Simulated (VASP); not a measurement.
Consider the following.

```xyz
2
Lattice="3.5273 0.0000 0.0000 0.0000 3.5273 0.0000 0.0000 0.0000 3.5273" Properties=species:S:1:pos:R:3 pbc="T T T"
Er     0.0000     0.0000     0.0000
Pd     1.7637     1.7637     1.7637
```

All values below come from PBEsol GGA, VASP's PBE PAW potentials (set 64) (plane waves; VASP). Run with 300 eV cut-off, 8×8×8 Γ-centred mesh, Gaussian smearing of 0.10 eV, potentials Er Pd.

At this cut-off the stress carries a Pulay error, which pulls relaxed volumes low. Energy and stress use the plane-wave basis of the starting cell. The run has a spin-polarised start. Er's 4f electrons are in the valence with no Hubbard U, and a semilocal functional describes such a localised open shell poorly, so the moment is only a rough guide. Spin–orbit coupling is left out, so the moment's overall sign is arbitrary.

Q: The ions, cell shape and volume are relaxed. What does this cell relax into?

A: 
```xyz
2
Lattice="3.4356 0.0000 0.0000 0.0000 3.4356 0.0000 0.0000 0.0000 3.4356" Properties=species:S:1:pos:R:3 pbc="T T T"
Er     0.0000     0.0000     0.0000
Pd     1.7178     1.7178     1.7178
```
Space group Pm-3m (221), at a tolerance of 0.03 Å. The cell ends with -2.49 μB, on the sites -2.50 0.01 μB.

Q: How do energy and volume change from the first to the last step?

A: The energy (σ→0) changes by -36.6 meV/atom and the volume by -7.6 %, in 4 ionic steps.

The structure comes from a computed database's ErPd entry (Pm-3m), with the cell scaled before the run, so the volume change mostly reflects that starting point; how it stands against other phases isn't given here. This run relaxes it. Symmetry was kept, so distortions that lower it aren't found. The run is one of a series of settings (EDIFFG = -0.01, IBRION = 2, ISIF = 3, NSW = 50 against the base run), some of them coarse on purpose.
